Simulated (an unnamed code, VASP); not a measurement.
# MoSe2 (1T MoSe2 monolayer): VASP beside the unnamed code

Wanted: the spread between two codes on one cell, functional and k mesh. Of the first pair: The structure shown is the start of the unnamed-code relaxation below; VASP solves that cell, so the two are compared at the walk's first step.

Calculated with the unnamed code; plane waves, with VASP 6.6.1 beside it; PBE.

### 1. Set-up

The cell holds 3 atoms: 1 Mo and 2 Se. Its edges and angles: a = 3.296 Å, b = 3.296 Å, c = 16.160 Å, α = 90.0°, β = 90.0°, γ = 120.0°. As first built, before any earlier steps moved the atoms or strained the cell (in the runner's words): own sheet built from covalent radii; start for a relaxation. Vacuum lies along c.

### 2. The unnamed code: relaxation, PBE

The unnamed code runs on its default PAW (the set named soft_2) files.

The two programs are compared at the cell with which this relaxation starts, whose forces are those of its first step.

input.yaml reads:

```yaml
crystal:
  lattice:
    - [3.2958927059, 0.0, 0.0]
    - [-1.647946353, 2.8543268115, 0.0]
    - [0.0, 0.0, 16.16]
  atoms:
    - { symbol: Mo, position: [0.0, 0.0, 0.5] }
    - { symbol: Se, position: [0.3333333333, 0.6666666667, 0.6057366859] }
    - { symbol: Se, position: [0.6666666667, 0.3333333333, 0.3942633141] }
kpoints:
  mp_grid: { grid: [8, 8, 1] }
scf:
  occupations: { method: fermi_dirac, width: 0.05 }
  max_iter: 100
hamiltonian:
  xc: pbe
relax:
  adjacent_minimum: "off"
  f_tol: 0.01
  max_steps: 60
  cell: { fix: [c, alpha, beta] }
```

Launch:

```bash
$ dft run input.yaml --threads 4 --pin off --max-ram 10240MiB --backend cpu --events-out ev --progress --plain --runs-dir out
```

Numbers of over 12 decimals in the logs are rounded to 6 here.

Output:

```text
Engine: dft, x86_64-unknown-linux-gnu
Pseudopotentials: kind: paw
Pseudopotential: Mo, paw, valence charge 14, recommended cutoff 420 eV (normal), Mo.paw
Pseudopotential: Se, paw, valence charge 16, recommended cutoff 420 eV (normal), Se.paw
Functional definition: PBE
  parameter kappa = 0.804
  parameter beta = 0.066725
  exchange = pbe_x(kappa = kappa, mu = beta*pi^2/3)
  correlation = pbe_c(beta = beta)
Crystal: 3 atoms, lattice volume = 152.026 Å³
Basis set: ecut = 420 eV, 3007 PW (Γ), exchange–correlation on 48×48×240 points (8 copies of the dense FFT grid, shifted against one another)
Bands: 28, of which v1, the nominal top of the filled ones, is band 23 counted from 1 (22 counted from 0)
Symmetry: 12 space group operations
Space group: P-3m1 (ITA 164), of the structure as read, at distance tolerance 5.3e-5 Å
k-points: 10 of 64
Non-local potential: Mo, projectors of the file, l = 0: 3, l = 1: 2, l = 2: 2, l = 3: 1
Non-local potential: Se, projectors of the file, l = 0: 2, l = 1: 2, l = 2: 3, l = 3: 1
PAW form: soft (Blöchl's): semilocal exchange-correlation on the pseudo side does not see the compensation charge
PAW one-centre angular grid: Mo, 590 points (default); XC on 64 Gauss nodes
PAW one-centre angular grid: Se, 590 points (default); XC on 64 Gauss nodes
Initial density: superposition of atomic densities (neutral atoms: chi_scale 0, normalization atom), corrected by the library's trained network
Initial wavefunctions: pseudopotential atomic-orbital guess
Functional: x = pbe(κ = 0.804, μ = 0.219515), c = pbe(β = 0.066725)
SCF iter   1: F=—  HF=-15895.505767 eV  |F-HF|=—  |Δ(HF+E_count)|=         —  Δρ=2.08e-3  dr2=6.10e-3  ethr=1.77e-3  ⟨swp⟩=8.2  Hψ=1281  notcnv=0
preconditioner: auto → LDOS  [metal: Δε(μ)=0.030 eV  Ē_g=8.171 eV  σ=0.050 eV  W_gap=0.15  n_scr=28 (ndim 8)  ℏωp=12.8 eV  f_vac=0.586  D(μ)=2.14/eV (n_scr^D=8)  β→1.0]
SCF iter   2: F=—  HF=-15895.506399 eV  |F-HF|=—  |Δ(HF+E_count)|=   6.31e-4  Δρ=7.26e-4  dr2=8.19e-4  ethr=1.33e-5  ⟨swp⟩=3.1  Hψ=619  notcnv=0
SCF iter   3: F=—  HF=-15895.506254 eV  |F-HF|=—  |Δ(HF+E_count)|=   1.45e-4  Δρ=2.02e-4  dr2=6.18e-5  ethr=1.78e-6  ⟨swp⟩=2.0  Hψ=437  notcnv=0
SCF iter   4: F=—  HF=-15895.506183 eV  |F-HF|=—  |Δ(HF+E_count)|=   7.06e-5  Δρ=4.51e-5  dr2=3.59e-6  ethr=1.34e-7  ⟨swp⟩=2.6  Hψ=517  notcnv=0
SCF iter   5: F=—  HF=-15895.506185 eV  |F-HF|=—  |Δ(HF+E_count)|=   1.35e-6  Δρ=1.07e-5  dr2=1.46e-7  ethr=7.80e-9  ⟨swp⟩=3.0  Hψ=489  notcnv=0
SCF iter   6: F=-15895.506185 eV  HF=-15895.506185 eV  |F-HF|=1.18e-8  |Δ(HF+E_count)|=   1.73e-7  Δρ=3.30e-6  dr2=1.54e-8  ethr=2.17e-10  ⟨swp⟩=5.0  Hψ=1040  notcnv=0
SCF 1 converged in 6 iterations: F = -15895.506185 eV  dr2 = 1.54e-8
  greatest PAW one-centre occupation: 1.000 electrons in one spin orbital (limit 2), on the Se atom at site 2 (counted from 0), in its partial waves of l = 2
relax step   1: F+E_penalty+E_count = -15895.50618496 eV  Δ(F+E_penalty+E_count) = +0.000e0 eV  max|allowed force component| = 8.988e-2 eV/Å  Δτ_max = 0.0000 Å  P = +0.101 GPa  Ω = 152.026 Å³  fix = [c, alpha, beta]  reactions: c +0.324 GPa  (6 SCF iters, dr2 threshold 1.00e-7 eV, accepted)
[...]
relax step   2: F+E_penalty+E_count = -15895.50682417 eV  Δ(F+E_penalty+E_count) = -6.392e-4 eV  max|allowed force component| = 8.298e-2 eV/Å  Δτ_max = 0.0198 Å  P = -0.170 GPa  Ω = 150.811 Å³  energy of the carried Pulay correction = +6.532e-5 eV  fix = [c, alpha, beta]  reactions: c -0.305 GPa  (5 SCF iters, dr2 threshold 3.00e-7 eV, accepted)
[...]
relax step   3: F+E_penalty+E_count = -15895.50736885 eV  Δ(F+E_penalty+E_count) = -5.447e-4 eV  max|allowed force component| = 5.880e-4 eV/Å  Δτ_max = 0.0077 Å  P = -0.004 GPa  Ω = 151.071 Å³  energy of the carried Pulay correction = +5.132e-5 eV  fix = [c, alpha, beta]  reactions: c -0.002 GPa  (4 SCF iters, dr2 threshold 3.00e-7 eV, accepted)
[...]
relax step   4: F+E_penalty+E_count = -15895.50732086 eV  Δ(F+E_penalty+E_count) = +4.799e-5 eV  max|allowed force component| = 4.845e-4 eV/Å  Δτ_max = 0.0000 Å  P = -0.004 GPa  Ω = 151.071 Å³  fix = [c, alpha, beta]  reactions: c -0.002 GPa  stress off target by 4.79e-3 GPa on what of the cell is left free  SCF on the basis re-selected at this cell (its energy is not comparable with the rows above)  (5 SCF iters)
basis re-selected at this cell: Δ(F+E_penalty+E_count) = +4.799e-5 eV, ΔP = +0.000 GPa vs the last step (what re-selecting the basis moved, of the pressure what is left beyond the Pulay correction that the steps carried, after the strain that the cell walked since its last selection, with what the two solves' SCF thresholds leave and, on support functions, any second-order correction that the steps lacked; it is no m [...]
SCF converged after 5 iterations
Free energy (F): -15895.507321 eV
Harris-Foulkes:  -15895.507321 eV  (|F-HF|=4.73e-11)
Internal energy: -15895.490842 eV  (E = F + TS)
E sigma→0 (E₀):  -15895.499081 eV
Entropy (-TS):   -0.016479 eV (-5.493 meV/atom)
Fermi energy:    2.413682 eV
--- Per-component energies (eV) ---
  E_band       = -1291.484183
  E_kinetic    = 677.506262
  E_local      = -30505.406931  (includes V_loc(G=0)·N_el)
  E_nonlocal   = -1047.329254
  E_hartree    = 14858.010272
  E_xc         = -391.674803
  E_vxc        = -425.078152  (∫ρ·V_xc dr)
  E_paw        = -7024.531952  (= ΣΔE_a)
  E_vpaw       = 292.804774  (= ΣTr[D̂ρ^β])
  E_aug_tail   = -0.001123  (compensation charges beyond the density's cutoff)
  E_ewald      = 7537.936688
  E_smearing   = -0.016479  (= −TS)
  E_closure    = -0.000000  (closes the sum)
  Σ components = -15895.507321   (vs F -15895.507321, Δ=0.00e0)
--- Forces (eV/Å), atoms counted from 1 ---
  atom   1  Mo     0.00000000     0.00000000     0.00000000
  atom   2  Se     0.00000000     0.00000000    -0.00048446
  atom   3  Se    -0.00000000    -0.00000000     0.00048446
  max |Σ_I F_I| component: 4.63e-18 eV/Å
--- Stress (GPa, compression-positive) ---
       -0.004791      -0.000000      -0.000000
       -0.000000      -0.004791       0.000000
       -0.000000       0.000000      -0.001822
  P = ⅓ Tr σ = -0.0038 GPa (-0.038 kbar)
--- Relaxed structure (3 steps of the walk, 3 accepted, 1 SCFs on fresh bases) ---
  F+E_penalty+E_count = -15895.50732086 eV   max|allowed force component| = 4.845e-4 eV/Å   (the final SCF, on the basis selected at the relaxed cell)
  cell:  # Å, volume = 151.0706 Å³
    - [3.285519, 2.877676958298933e-11, 0]
    - [-1.642760, 2.845343, 0]
    - [0, 0, 16.16]
  atoms:
    - { symbol: Mo, position: [0, 0, 0.500000] }
    - { symbol: Se, position: [0.333333, 0.666667, 0.606487] }
    - { symbol: Se, position: [0.666667, 0.333333, 0.393513] }
```

Wall time 5.6 s (4 threads of Intel Xeon at 2.70GHz, shared host); peak memory 0.5 GiB.

In the SCF lines HF is the Harris–Foulkes energy and dr2 the Hartree energy of the density residual, in eV; the loop may stop once dr2 is under the threshold and the program's other checks hold. Hψ counts applications of the Hamiltonian.

### 3. VASP: single point, PBE, start cell, pair 1

The same cell, functional, mesh and smearing now go to VASP, with its own data sets.

Lines of VASP's logs that name or quote its potential files are left out.

INCAR reads:

```
SYSTEM = MoSe2
PREC = Accurate
ENCUT = 400
EDIFF = 1E-06
NELM = 120
ISMEAR = -1
SIGMA = 0.05
LREAL = .FALSE.
ALGO = Normal
GGA = PE
NBANDS = 19
LASPH = .TRUE.
LORBIT = 11
LWAVE = .FALSE.
LCHARG = .FALSE.
ISIF = 2
GGA_COMPAT = .FALSE.
```

POSCAR reads:

```
MoSe2
1.0
    3.2958930000      0.0000000000      0.0000000000
   -1.6479460000      2.8543270000      0.0000000000
    0.0000000000      0.0000000000     16.1600000000
Mo Se
1 2
Direct
    0.0000000000      0.0000000000      0.5000000000
    0.3333332906      0.6666667834      0.6057366955
    0.6666664060      0.3333332166      0.3942633045
```

KPOINTS reads:

```
Automatic mesh
0
Gamma
8 8 1
0 0 0
```

The projector-augmented-wave data sets are Mo_sv and Se (PBE family, release 64).

Launch:

```bash
$ mpirun -np 1 vasp_std
```

Output:

```text
[banner, memory and clock lines left out]
running    1 mpi-ranks, on    1 nodes
 distrk:  each k-point on    1 cores,    1 groups
 distr:  one band on    1 cores,    1 groups

 POSCAR found type information on POSCAR MoSe
 POSCAR found :  2 types and       3 ions
 LDA part: xc-table for (Slater+PW92), standard interpolation
 POSCAR, INCAR and KPOINTS ok, starting setup
 FFT: planning ... GRIDC
 FFT: planning ... GRID_SOFT
 FFT: planning ... GRID
 WAVECAR not read
 entering main loop
       N       E                     dE             d eps       ncg     rms          rms(c)
DAV:   1     0.119910867845E+03    0.11991E+03   -0.12378E+04   516   0.904E+02
DAV:   2    -0.130537095280E+02   -0.13296E+03   -0.13100E+03   542   0.217E+02
DAV:   3    -0.202073889754E+02   -0.71537E+01   -0.70441E+01   469   0.447E+01
DAV:   4    -0.203182928343E+02   -0.11090E+00   -0.11044E+00   509   0.568E+00
DAV:   5    -0.203200291370E+02   -0.17363E-02   -0.17339E-02   461   0.609E-01    0.164E+01
DAV:   6    -0.199073114455E+02    0.41272E+00   -0.13006E+01   386   0.183E+01    0.585E+00
DAV:   7    -0.196099950116E+02    0.29732E+00   -0.10036E+01   400   0.151E+01    0.532E+00
DAV:   8    -0.192707139974E+02    0.33928E+00   -0.18378E+00   401   0.673E+00    0.108E+00
DAV:   9    -0.192690073820E+02    0.17066E-02   -0.60776E-02   441   0.147E+00    0.551E-01
DAV:  10    -0.192670456556E+02    0.19617E-02   -0.85357E-03   433   0.584E-01    0.109E-01
DAV:  11    -0.192665057448E+02    0.53991E-03   -0.47465E-04   472   0.130E-01    0.452E-02
DAV:  12    -0.192662333812E+02    0.27236E-03   -0.17978E-04   491   0.558E-02    0.379E-02
DAV:  13    -0.192661844871E+02    0.48894E-04   -0.19558E-04   444   0.696E-02    0.188E-02
DAV:  14    -0.192662184116E+02   -0.33925E-04   -0.23271E-05   457   0.290E-02    0.105E-02
DAV:  15    -0.192662495950E+02   -0.31183E-04   -0.12331E-05   431   0.112E-02    0.723E-03
DAV:  16    -0.192663350834E+02   -0.85488E-04   -0.67311E-06   464   0.904E-03    0.557E-03
DAV:  17    -0.192664024883E+02   -0.67405E-04   -0.32469E-06   372   0.633E-03    0.194E-03
DAV:  18    -0.192664157944E+02   -0.13306E-04   -0.45277E-07   363   0.303E-03    0.106E-03
DAV:  19    -0.192664200902E+02   -0.42958E-05   -0.16321E-07   303   0.140E-03    0.225E-04
DAV:  20    -0.192664207207E+02   -0.63050E-06   -0.29628E-08   288   0.686E-04
   1 F= -.19266421E+02 E0= -.19258175E+02  d E =-.164911E-01
```

OUTCAR, selected parts (step 3):

```text
ion  position               nearest neighbor table
   1  0.000  0.000  0.500-   3 2.56   2 2.56   2 2.56   3 2.56   2 2.56   3 2.56
   2  0.333  0.667  0.606-   1 2.56   1 2.56   1 2.56
   3  0.667  0.333  0.394-   1 2.56   1 2.56   1 2.56

  LATTYP: Found a hexagonal cell.
 ALAT       =     3.2958930000
 C/A-ratio  =     4.9030717927

 Subroutine GETGRP returns: Found 12 space group operations
 (whereof 12 operations were pure point group operations)

The static configuration has the point symmetry D_3d.

 Found     10 irreducible k-points:

   k-points           NKPTS =     10   k-points in BZ     NKDIM =     10   number of bands    NBANDS=     19

   dimension x,y,z NGX =    24 NGY =   24 NGZ =  108
   dimension x,y,z NGXF=    48 NGYF=   48 NGZF=  216

   ENCUT  =  400.0 eV  29.40 Ry    5.42 a.u.   5.37  5.37 26.35*2*pi/ulx,y,z

   NELECT =      26.0000    total number of electrons

 k-points in reciprocal lattice and weights: Automatic mesh
   0.00000000  0.00000000  0.00000000       0.016
   0.12500000 -0.00000000  0.00000000       0.094
   0.25000000 -0.00000000  0.00000000       0.094
   0.37500000 -0.00000000  0.00000000       0.094
   0.50000000 -0.00000000  0.00000000       0.047
   0.12500000  0.12500000  0.00000000       0.094
   0.25000000  0.12500000  0.00000000       0.188
   0.37500000  0.12500000  0.00000000       0.188
   0.25000000  0.25000000  0.00000000       0.094
   0.37500000  0.25000000  0.00000000       0.094

 average (electrostatic) potential at core
       1 -82.3985       2 -58.9302       3 -58.9302

 E-fermi :  -0.0105

 k-point     1 :       0.0000    0.0000    0.0000
  band No.  band energies     occupation
    ...
      9      -3.1555      2.00000
     10      -2.9660      2.00000
     11      -1.1912      2.00000
     12      -0.8035      2.00000
     13      -0.8035      2.00000
     14       0.4216      0.00035
     15       0.4216      0.00035
     16       3.2282      0.00000
     17       3.2282      0.00000
     18       3.8058      0.00000
    ...

 k-point     2 :       0.1250   -0.0000    0.0000
  band No.  band energies     occupation
    ...
      9      -3.0534      2.00000
     10      -2.3990      2.00000
     11      -1.8154      2.00000
     12      -1.2512      2.00000
     13      -1.1116      2.00000
     14       0.2782      0.00620
     15       0.7539      0.00000
     16       2.3316      0.00000
     17       3.0759      0.00000
     18       4.1698      0.00000
    ...

 k-point     3 :       0.2500   -0.0000    0.0000
  band No.  band energies     occupation
    ...
      9      -4.0095      2.00000
     10      -3.0490      2.00000
     11      -2.3025      2.00000
     12      -1.5398      2.00000
     13      -1.4814      2.00000
     14       0.3886      0.00068
     15       0.8927      0.00000
     16       2.1021      0.00000
     17       3.0124      0.00000
     18       5.0003      0.00000
    ...

  Total       -0.0429691     -0.0429691      0.3024429     -0.0000000      0.0000000      0.0000000
  in kB       -0.4528439     -0.4528439      3.1873942     -0.0000001      0.0000000      0.0000000
  external PRESSURE =       0.7605688 kB  Pullay stress =       0.0000000 kB

  energy-cutoff  :      400.00
  volume of cell :      152.03
      direct lattice vectors                 reciprocal lattice vectors
     3.295893000  0.000000000  0.000000000     0.303407908  0.175172588  0.000000000
    -1.647946000  2.854327000  0.000000000     0.000000000  0.350345283  0.000000000
     0.000000000  0.000000000 16.160000000     0.000000000  0.000000000  0.061881188

 POSITION                                       TOTAL-FORCE (eV/Angst)
 -----------------------------------------------------------------------------------
      0.00000      0.00000      8.08000         0.000000      0.000000      0.000000
      0.00000      1.90288      9.78870        -0.000000      0.000000      0.123364
      1.64795      0.95144      6.37130         0.000000     -0.000000     -0.123364
 -----------------------------------------------------------------------------------
    total drift:                                0.000324     -0.000000     -0.000000

  FREE ENERGIE OF THE ION-ELECTRON SYSTEM (eV)
  ---------------------------------------------------
  free  energy   TOTEN  =       -19.2664207207 eV

  energy  without entropy=      -19.2499296264  energy(sigma->0) =      -19.25817517

 total charge
# of ion       s       p       d       tot
------------------------------------------
    1        2.268   6.177   3.900  12.345
    2        1.480   2.300   0.061   3.841
    3        1.480   2.300   0.061   3.841
--------------------------------------------------
tot          5.229  10.777   4.022  20.028

[... 3 further parts left out ...]
```

This run has no spin polarisation, so a moment on Mo, if there is one, isn't seen. The gap is under twice the smearing width, so the edge states are partly filled and the run can't tell a small gap from a semimetal.

### 4. Comparison

Known differences besides the potentials themselves: the data sets hold 46 valence electrons in the unnamed code (on its default PAW (the set named soft_2) files) and 26 in VASP; the cutoff is 420 eV in the unnamed code and 400 eV in VASP. Total energies have different zeros and are not compared.

Forces (eV/Å; atoms numbered as in POSCAR):

```
atom       unnamed x, y, z          VASP x, y, z
 Mo1   0.000, 0.000, 0.000   0.000, 0.000, 0.000
 Se2   0.000, 0.000, 0.090   0.000, 0.000, 0.123
 Se3  0.000, 0.000, -0.090  0.000, 0.000, -0.123
```

The forces differ by 16 meV/Å r.m.s., which is 27.1 % of the r.m.s. force of 0.058 eV/Å (both taken over all components). Where the cell holds vacuum, a pressure given here is an average over it and none of the material.

### 5. The unnamed code: relaxation, PBE

The two programs are compared at the cell with which this relaxation starts, whose forces are those of its first step.

The structure compared here is the start of the unnamed-code relaxation; VASP solves that cell, so the two are compared at the walk's first step.

input.yaml reads:

```yaml
crystal:
  lattice:
    - [3.75928, 0.0, 0.0]
    - [-1.87964, 3.255632, 0.0]
    - [0.0, 0.0, 16.16]
  atoms:
    - { symbol: Mo, position: [0.0, 0.0, 0.5] }
    - { symbol: Se, position: [0.33333333, 0.66666667, 0.59783434] }
    - { symbol: Se, position: [0.66666667, 0.33333333, 0.40216566] }
kpoints:
  mp_grid: { grid: [5, 5, 1] }
scf:
  occupations: { method: fermi_dirac, width: 0.05 }
  max_iter: 100
hamiltonian:
  xc: pbe
relax:
  adjacent_minimum: "off"
  f_tol: 0.05
  max_steps: 40
  cell: { fix: [c, alpha, beta] }
```

Launch:

```bash
$ dft run input.yaml --threads 4 --pin off --max-ram 10240MiB --backend cpu --events-out ev --progress --plain --runs-dir out
```

Output:

```text
[...]
Crystal: 3 atoms, lattice volume = 197.780 Å³
Basis set: ecut = 420 eV, 3895 PW (Γ), exchange–correlation on 54×54×240 points (8 copies of the dense FFT grid, shifted against one another)
Bands: 28, of which v1, the nominal top of the filled ones, is band 23 counted from 1 (22 counted from 0)
Symmetry: 12 space group operations
[...]
k-points: 5 of 25
[...]
0.000000      -0.000000       0.046829
  P = ⅓ Tr σ = 0.0296 GPa (0.296 kbar)
--- Relaxed structure (6 steps of the walk, 6 accepted, 1 SCFs on fresh bases) ---
[...]
cell:  # Å, volume = 152.0261 Å³
    - [3.295893, 0, 0]
    - [-1.647946, 2.854327, 0]
    - [0, 0, 16.16]
  atoms:
    - { symbol: Mo, position: [0, 0, 0.5] }
    - { symbol: Se, position: [0.333333, 0.666667, 0.605737] }
    - { symbol: Se, position: [0.666667, 0.333333, 0.394263] }
[key lines of the parts left out:]
SCF converged after 7 iterations
Free energy (F): -15895.519577 eV
Fermi energy:    2.200542 eV
```

Wall time 16 s (4 threads of Intel Xeon at 2.70GHz, shared host); peak memory 0.51 GiB.

(Continued in part 2 of 2.)

[Lines on the potential files, build, host, timing and source positions are cut from VASP's logs without a mark.]

[Logs are printed without paths, hosts, clocks, repeated set-up lines and the standing remarks that a program may print on its own settings, such as how far it seeks lower states.]

[Hosts, paths, dates, database ids (printed as entryN), source tags and the programs' standing remarks are cut or masked in the printed files.]

[VASP runs that did not converge can be left out without a line of their own.]
